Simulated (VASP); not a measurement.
Here is the system:

```yaml
crystal:
  lattice:
    - [2.26716, -3.84830, 0.00000]
    - [2.26716, 3.84830, 0.00000]
    - [0.00000, 0.00000, 5.95660]
  atoms:
    - { symbol: Te, position: [0.99753, 0.27074, 0.66714] }
    - { symbol: Te, position: [0.73173, 0.73173, 0.00000] }
    - { symbol: Te, position: [0.27074, 0.99753, 0.33286] }
```

These are PBE GGA, VASP's PBE PAW potentials (set 64) (plane waves; VASP) values and carry that method's errors. Run with 480 eV cut-off, 6×6×4 Γ-centred mesh, Gaussian smearing of 0.050 eV, potentials Te.

Problem. Predict the energy per atom (σ→0).

Solution. 
| Property | Value |
|---|---|
| energy per atom (σ→0) | -3.141 eV/atom |

The absolute energy has meaning only against runs of the same code, potentials and settings.

The compound is Te in the trig structure. This cell was strained or had an atom moved on purpose. Symmetry was kept, so distortions that lower it aren't found.
